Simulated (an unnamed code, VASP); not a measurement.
## BN (4H polytype (invented)) in two plane-wave programs

Wanted: the spread between two codes on one cell, functional and k mesh. The cell is generated by rule, not measured, and may not be a known phase. The cell is taken from a series of runs on this material, whose earlier steps may have relaxed, scaled, displaced or heated it; both programs get it as it stands.

Main program and level: unnamed code; plane waves, with VASP 6.6.1 beside it; r2SCAN.

**1. The structure**

Symmetry: P6_3mc, No. 186, hexagonal system. The conventional cell has a = 2.550 Å, b = 2.550 Å, c = 8.328 Å, α = 90.00°, β = 90.00°, γ = 120.00°. Nearest to B lie 4 N at 1.56 Å. B has 4 N at 1.56 Å nearest. Nearest to N lie 4 B at 1.56 Å. Nearest to N lie 4 B at 1.56 Å. Farther neighbours and most contacts between anions are not listed.

As a file:

```cif
data_structure
_symmetry_space_group_name_H-M 'P 1'
_symmetry_Int_Tables_number 1
_cell_length_a 2.5500
_cell_length_b 2.5500
_cell_length_c 8.3283
_cell_angle_alpha 90.000
_cell_angle_beta 90.000
_cell_angle_gamma 120.000
_cell_volume 46.90
loop_
_atom_site_label
_atom_site_type_symbol
_atom_site_fract_x
_atom_site_fract_y
_atom_site_fract_z
_atom_site_occupancy
B1 B 0.66667 0.33333 0.00000 1
B2 B 0.00000 0.00000 0.25000 1
B3 B 0.33333 0.66667 0.50000 1
B4 B 0.00000 0.00000 0.75000 1
N5 N 0.66667 0.33333 0.18750 1
N6 N 0.00000 0.00000 0.43750 1
N7 N 0.33333 0.66667 0.68750 1
N8 N 0.00000 0.00000 0.93750 1
```

**2. VASP: relaxation of cell and atoms, r2SCAN**

The relaxed volume is the usual yardstick between codes: in a stiff, nearly cubic crystal its relative difference is about their pressure difference at one cell divided by the bulk modulus.

Lines of VASP's logs that name or quote its potential files are left out.

INCAR

```
SYSTEM = BN
PREC = Accurate
ENCUT = 660
EDIFF = 1E-07
NELM = 120
ISMEAR = 0
SIGMA = 0.02
LREAL = .FALSE.
ALGO = Normal
METAGGA = R2SCAN
LASPH = .TRUE.
NBANDS = 24
LORBIT = 11
LWAVE = .FALSE.
LCHARG = .FALSE.
ISIF = 3
IBRION = 2
NSW = 80
EDIFFG = -0.005
GGA_COMPAT = .FALSE.
NELMIN = 4
EFERMI = MIDGAP
LMIXTAU = .TRUE.
KPAR = 2
```

POSCAR

```
BN
1.0
    2.5500000000      0.0000000000      0.0000000000
   -1.2750000000      2.2083650000      0.0000000000
    0.0000000000      0.0000000000      8.3282650000
B N
4 4
Direct
    0.6666668932      0.3333333334      0.0000000300
    0.0000002265      0.0000000001      0.2500000000
    0.3333335598      0.6666666668      0.5000000300
    0.0000002265      0.0000000001      0.7500000000
    0.6666668932      0.3333333334      0.1875000075
    0.0000002265      0.0000000001      0.4374999775
    0.3333335598      0.6666666668      0.6875000075
    0.0000002265      0.0000000001      0.9374999775
```

KPOINTS

```
Automatic mesh
0
Gamma
9 9 4
0 0 0
```

The projector-augmented-wave data sets are B and N (PBE family, release 64).

Launch:

```
$ mpirun -np 2 vasp_std
```

Numbers of over 12 decimals in the logs are rounded to 6 here.

Log:

```text
[banner, memory and clock lines left out]
running    2 mpi-ranks, on    1 nodes
 distrk:  each k-point on    1 cores,    2 groups
 distr:  one band on    1 cores,    1 groups

 POSCAR found type information on POSCAR B N
 POSCAR found :  2 types and       8 ions
|                                                                             |
|               ----> ADVICE to this user running VASP <----                  |
|                                                                             |
|     You enforced a specific xc type in the INCAR file but a different       |
|     [... a line on the potential file left out ...]
|     I HOPE YOU KNOW WHAT YOU ARE DOING!                                     |
|                                                                             |

 LDA part: xc-table for (None), standard interpolation
 POSCAR, INCAR and KPOINTS ok, starting setup
 FFT: planning ... GRIDC
 FFT: planning ... GRID_SOFT
 FFT: planning ... GRID
 WAVECAR not read
 entering main loop
       N       E                     dE             d eps       ncg     rms          rms(c)
DAV:   1     0.130623607002E+03    0.13062E+03   -0.19842E+04  1728   0.162E+03
DAV:   2    -0.816312378937E+02   -0.21225E+03   -0.19976E+03  2336   0.375E+02
DAV:   3    -0.895630034388E+02   -0.79318E+01   -0.78847E+01  2304   0.690E+01
DAV:   4    -0.896396045619E+02   -0.76601E-01   -0.76497E-01  2296   0.714E+00
DAV:   5    -0.896408547120E+02   -0.12502E-02   -0.12491E-02  2232   0.846E-01    0.133E+01
DAV:   6    -0.811764038511E+02    0.84645E+01   -0.76783E+00  2208   0.176E+01    0.732E+00
DAV:   7    -0.766793197957E+02    0.44971E+01   -0.13717E+00  2288   0.961E+00    0.366E+00
DAV:   8    -0.786991335445E+02   -0.20198E+01   -0.18434E+00  2008   0.108E+01    0.209E+00
DAV:   9    -0.760720861072E+02    0.26270E+01   -0.61806E-01  1832   0.730E+00    0.292E-01
DAV:  10    -0.765466546699E+02   -0.47457E+00   -0.18373E-01  1912   0.382E+00    0.143E-01
DAV:  11    -0.766104868477E+02   -0.63832E-01   -0.20786E-02  2168   0.127E+00    0.255E-01
DAV:  12    -0.766174173510E+02   -0.69305E-02   -0.10401E-03  2144   0.340E-01    0.213E-01
DAV:  13    -0.766235743257E+02   -0.61570E-02   -0.39539E-03  2008   0.532E-01    0.918E-02
DAV:  14    -0.766245313019E+02   -0.95698E-03   -0.59953E-04  2248   0.230E-01    0.361E-02
DAV:  15    -0.766245474650E+02   -0.16163E-04   -0.34923E-05  2208   0.505E-02    0.229E-02
DAV:  16    -0.766245392013E+02    0.82636E-05   -0.27024E-05  2248   0.449E-02    0.105E-02
DAV:  17    -0.766245257999E+02    0.13401E-04   -0.11424E-05  2232   0.234E-02    0.321E-03
DAV:  18    -0.766245351711E+02   -0.93712E-05   -0.24327E-06  2144   0.140E-02    0.205E-03
DAV:  19    -0.766245369442E+02   -0.17731E-05   -0.15842E-06  2096   0.119E-02    0.430E-04
DAV:  20    -0.766245382722E+02   -0.13280E-05   -0.83356E-08  1536   0.278E-03    0.320E-04
DAV:  21    -0.766245375292E+02    0.74302E-06   -0.85975E-09  1360   0.102E-03    0.143E-04
DAV:  22    -0.766245380050E+02   -0.47583E-06   -0.56908E-09  1272   0.719E-04    0.158E-04
DAV:  23    -0.766245378596E+02    0.14549E-06   -0.34465E-09  1200   0.567E-04    0.450E-05
DAV:  24    -0.766245379222E+02   -0.62686E-07   -0.80475E-10  1168   0.188E-04
   1 F= -.76624538E+02 E0= -.76624538E+02  d E =-.766245E+02
[...]
2 F= -.76623819E+02 E0= -.76623819E+02  d E =0.718927E-03
[...]
3 F= -.76633525E+02 E0= -.76633525E+02  d E =-.898691E-02
[...]
4 F= -.76633514E+02 E0= -.76633514E+02  d E =0.109409E-04
[...]
5 F= -.76633690E+02 E0= -.76633690E+02  d E =-.165617E-03
[...]
6 F= -.76633693E+02 E0= -.76633693E+02  d E =-.293754E-05
 trial-energy change:   -0.000003  1 .order   -0.000002   -0.000025    0.000021
 step:   0.4591(harm=  0.4451)  dis= 0.00022  next Energy=   -76.633698 (dE=-0.731E-05)
 bond charge predicted
       N       E                     dE             d eps       ncg     rms          rms(c)
DAV:   1    -0.766336990249E+02   -0.56055E-05   -0.13777E-04  1760   0.871E-02    0.869E-03
DAV:   2    -0.766336969582E+02    0.20667E-05   -0.57883E-06  2296   0.188E-02    0.453E-03
DAV:   3    -0.766336985129E+02   -0.15548E-05   -0.81017E-07  2024   0.719E-03    0.169E-03
DAV:   4    -0.766336968600E+02    0.16529E-05   -0.10336E-07  1544   0.296E-03    0.730E-04
DAV:   5    -0.766336990020E+02   -0.21420E-05   -0.94446E-08  1360   0.293E-03    0.247E-04
DAV:   6    -0.766336975978E+02    0.14042E-05   -0.26819E-08  1024   0.167E-03    0.138E-04
DAV:   7    -0.766336977305E+02   -0.13262E-06   -0.24946E-09   912   0.471E-04    0.948E-05
DAV:   8    -0.766336975091E+02    0.22132E-06   -0.55925E-10   888   0.248E-04    0.589E-05
DAV:   9    -0.766336978368E+02   -0.32765E-06   -0.44620E-10   888   0.248E-04    0.195E-05
DAV:  10    -0.766336977200E+02    0.11680E-06   -0.21032E-10   888   0.131E-04    0.129E-05
DAV:  11    -0.766336977662E+02   -0.46257E-07   -0.23922E-11   872   0.413E-05
   7 F= -.76633698E+02 E0= -.76633698E+02  d E =-.732079E-05
 curvature:  -0.23 expect dE=-0.229E-07 dE for cont linesearch -0.681E-08
 trial: gam= 0.00000 g(F)=  0.708E-07 g(S)=  0.288E-07 ort =-0.981E-06 (trialstep = 0.737E+00)
 search vector abs. value=  0.997E-07
 reached required accuracy - stopping structural energy minimisation
```

OUTCAR, selected parts (step 2):

```text
ion  position               nearest neighbor table
   1  0.667  0.333  0.000-   5 1.56   8 1.56   8 1.56   8 1.56
   2  0.000  0.000  0.250-   6 1.56   5 1.56   5 1.56   5 1.56
   3  0.333  0.667  0.500-   7 1.56   6 1.56   6 1.56   6 1.56
   4  0.000  0.000  0.750-   8 1.56   7 1.56   7 1.56   7 1.56
   5  0.667  0.333  0.188-   1 1.56   2 1.56   2 1.56   2 1.56
   6  0.000  0.000  0.437-   2 1.56   3 1.56   3 1.56   3 1.56
   7  0.333  0.667  0.688-   3 1.56   4 1.56   4 1.56   4 1.56
   8  0.000  0.000  0.937-   4 1.56   1 1.56   1 1.56   1 1.56

  LATTYP: Found a hexagonal cell.
 ALAT       =     2.5500000000
 C/A-ratio  =     3.2659862745

 Subroutine GETGRP returns: Found 12 space group operations
 (whereof  6 operations were pure point group operations)

The static configuration has the point symmetry C_3v.
 The point group associated with its full space group is C_6v.

 Found     36 irreducible k-points:

   k-points           NKPTS =     36   k-points in BZ     NKDIM =     36   number of bands    NBANDS=     24

   dimension x,y,z NGX =    24 NGY =   24 NGZ =   70
   dimension x,y,z NGXF=    48 NGYF=   48 NGZF=  140

   ENCUT  =  660.0 eV  48.51 Ry    6.96 a.u.   5.34  5.34 17.45*2*pi/ulx,y,z

   NELECT =      32.0000    total number of electrons

 k-points in reciprocal lattice and weights: Automatic mesh
   0.00000000  0.00000000  0.00000000       0.003
   0.11111111  0.00000000  0.00000000       0.019
   0.22222222  0.00000000  0.00000000       0.019
   0.33333333  0.00000000  0.00000000       0.019
   0.44444444  0.00000000  0.00000000       0.019
   0.11111111  0.11111111  0.00000000       0.019
   0.22222222  0.11111111  0.00000000       0.037
   0.33333333  0.11111111  0.00000000       0.037
   0.44444444  0.11111111  0.00000000       0.019
[...]
0.33333333  0.22222222  0.50000000       0.037
   0.33333333  0.33333333  0.50000000       0.006

 average (electrostatic) potential at core
       1 -25.9917       2 -25.9448       3 -25.9917       4 -25.9449       5 -63.2377
       6 -63.3032       7 -63.2377       8 -63.3031

 E-fermi :  10.4086

 k-point     1 :       0.0000    0.0000    0.0000
  band No.  band energies     occupation
    ...
     12       6.1849      2.00000
     13       6.1849      2.00000
     14       7.1911      2.00000
     15       7.3229      2.00000
     16       7.3229      2.00000
     17      16.6214      0.00000
     18      16.6214      0.00000
     19      16.7759      0.00000
     20      17.3277      0.00000
     21      17.7789      0.00000
    ...

 k-point     2 :       0.1111    0.0000    0.0000
  band No.  band energies     occupation
    ...
     12       5.6885      2.00000
     13       5.7555      2.00000
     14       6.3023      2.00000
     15       6.9193      2.00000
     16       7.0623      2.00000
     17      16.2575      0.00000
     18      17.0227      0.00000
     19      17.1045      0.00000
     20      17.2584      0.00000
     21      17.7307      0.00000
    ...

 k-point     3 :       0.2222    0.0000    0.0000
  band No.  band energies     occupation
    ...
     12       4.0906      2.00000
     13       4.8081      2.00000
     14       4.8585      2.00000
     15       6.1741      2.00000
     16       6.3917      2.00000
     17      15.3240      0.00000
     18      16.0638      0.00000
     19      16.5484      0.00000
     20      18.0304      0.00000
     21      18.0671      0.00000
    ...

  Total       -0.0000535     -0.0000535     -0.0021845      0.0000000      0.0000000      0.0000000
  in kB       -0.0018137     -0.0018137     -0.0741015      0.0000000      0.0000000      0.0000000
  external PRESSURE =      -0.0259097 kB  Pullay stress =       0.0000000 kB

  energy-cutoff  :      660.00
  volume of cell :       47.23
      direct lattice vectors                 reciprocal lattice vectors
     2.550555356  0.000000000 -0.000000000     0.392071475  0.226362549  0.000000000
    -1.275277678  2.208845953  0.000000000     0.000000000  0.452725098  0.000000000
     0.000000000  0.000000000  8.383638371     0.000000000  0.000000000  0.119279954

 POSITION                                       TOTAL-FORCE (eV/Angst)
 -----------------------------------------------------------------------------------
      1.27528      0.73628      8.38106        -0.000000      0.000000     -0.000309
      0.00000      0.00000      2.09914         0.000000      0.000000      0.000729
      0.00000      1.47256      4.18924         0.000000     -0.000000     -0.000309
      0.00000      0.00000      6.29096        -0.000000     -0.000000      0.000729
      1.27528      0.73628      1.57556         0.000000      0.000000     -0.000306
      0.00000      0.00000      3.66357         0.000000      0.000000     -0.000115
      0.00000      1.47256      5.76738        -0.000000      0.000000     -0.000306
      0.00000      0.00000      7.85539         0.000000      0.000000     -0.000115
 -----------------------------------------------------------------------------------
    total drift:                               -0.000819     -0.000019      0.001141

  FREE ENERGIE OF THE ION-ELECTRON SYSTEM (eV)
  ---------------------------------------------------
  free  energy   TOTEN  =       -76.6336977662 eV

  energy  without entropy=      -76.6336977662  energy(sigma->0) =      -76.63369777

 reached required accuracy - stopping structural energy minimisation

 total charge
# of ion       s       p       d       tot
------------------------------------------
    1        0.679   1.334   0.000   2.013
    2        0.681   1.340   0.000   2.021
    3        0.679   1.334   0.000   2.013
    4        0.681   1.340   0.000   2.021
    5        1.225   2.784   0.000   4.010
    6        1.226   2.787   0.000   4.013
    7        1.225   2.784   0.000   4.010
    8        1.226   2.787   0.000   4.013
--------------------------------------------------
tot          7.623  16.490   0.000  24.113

[... 3 further parts left out ...]
```

The run keeps the 12 symmetry operations of its start, so it cannot find a distortion of lower symmetry.

(Part 1 of 2 ends here.)

[Lines on the potential files, build, host, timing and source positions are cut from VASP's logs without a mark.]

[Logs are printed without paths, hosts, clocks, repeated set-up lines and the standing remarks that a program may print on its own settings, such as how far it seeks lower states.]

[Hosts, paths, dates, database ids (printed as entryN), source tags and the programs' standing remarks are cut or masked in the printed files.]

[VASP runs that did not converge can be left out without a line of their own.]
